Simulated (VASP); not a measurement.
RbBr (rock salt), at 1.04 of the tabulated volume:

```
CELL_PARAMETERS angstrom
      0.00000     3.49033     3.49033
      3.49033     0.00000     3.49033
      3.49033     3.49033     0.00000
ATOMIC_POSITIONS crystal
  Rb 0.00000 0.00000 0.00000
  Br 0.50000 0.50000 0.50000
```

The lowest empty band near Γ, direction [110], from PBE with spin-orbit coupling in VASP (PAW); its two spin partners are averaged. The gap over the points computed is 4.07 eV, and the next band on that side lies 3.03 eV away at the edge.

Settings: 400 eV cut-off, 7×7×7 Γ-centred mesh, Gaussian smearing of 0.050 eV, potentials Rb_sv Br.

```json
[
 {"distance from the edge in k (1/Å)": "0.018", "distance in energy (meV)": "3.3"},
 {"distance from the edge in k (1/Å)": "0.025", "distance in energy (meV)": "6.3"},
 {"distance from the edge in k (1/Å)": "0.035", "distance in energy (meV)": "12.3"},
 {"distance from the edge in k (1/Å)": "0.050", "distance in energy (meV)": "24.9"},
 {"distance from the edge in k (1/Å)": "0.070", "distance in energy (meV)": "48.5"}
]
```

Task: Fit E(1 + αE) = ħ²k²/2m* (ħ²/2m0 = 3.810 eV Å²) and predict the row at 0.095 1/Å.

Result: The rows don't resolve α, so a parabola serves: the electron mass is m* = 0.384 m0, and so 89.5 meV. The run gave 88.4 meV, -1.1 meV from the fit.

Left out are points under 3 meV from the edge, since the levels carry 0.1 meV, and points farther than half the way to the next band.

The compound is RbBr in the rock salt structure. The cell was not relaxed at this level.
